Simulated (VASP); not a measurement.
ZrO2 (fluorite), at 1.04 of the tabulated volume:

```yaml
crystal:
  lattice:
    - [0.00000, 2.57849, 2.57849]
    - [2.57849, 0.00000, 2.57849]
    - [2.57849, 2.57849, 0.00000]
  atoms:
    - { symbol: Zr, position: [0.00000, 0.00000, 0.00000] }
    - { symbol: O, position: [0.25000, 0.25000, 0.25000] }
    - { symbol: O, position: [0.75000, 0.75000, 0.75000] }
```

The highest filled band near X, direction along the valley's axis, from mBJ (TB09) with spin-orbit coupling in VASP (PAW); its two spin partners are averaged. The gap over the points computed is 4.35 eV, and the next band on that side lies 1.39 eV away at the edge.

Numerical set-up: 520 eV cut-off, 8×8×8 Γ-centred mesh, Gaussian smearing of 0.050 eV, potentials Zr_sv O.

```tsv
distance from the edge in k (1/Å)	distance in energy (meV)
0.018	4.2
0.025	8.1
0.035	15.8
0.050	32.0
0.070	62.4
```

### Question
Fit E(1 + αE) = ħ²k²/2m* (ħ²/2m0 = 3.810 eV Å²) and predict the row at 0.095 1/Å.

### Answer
The rows don't resolve α, so a parabola serves: the hole mass is m* = 0.299 m0, and so 115.1 meV. The run gave 113.8 meV, -1.3 meV from the fit.

Left out are points under 3 meV from the edge, since the levels carry 0.1 meV, and points farther than half the way to the next band.

The compound is ZrO2 in the fluorite structure, the high-temperature cubic form, which is unstable at 0 K; the monoclinic form is the stable one. The cell was not relaxed at this level.
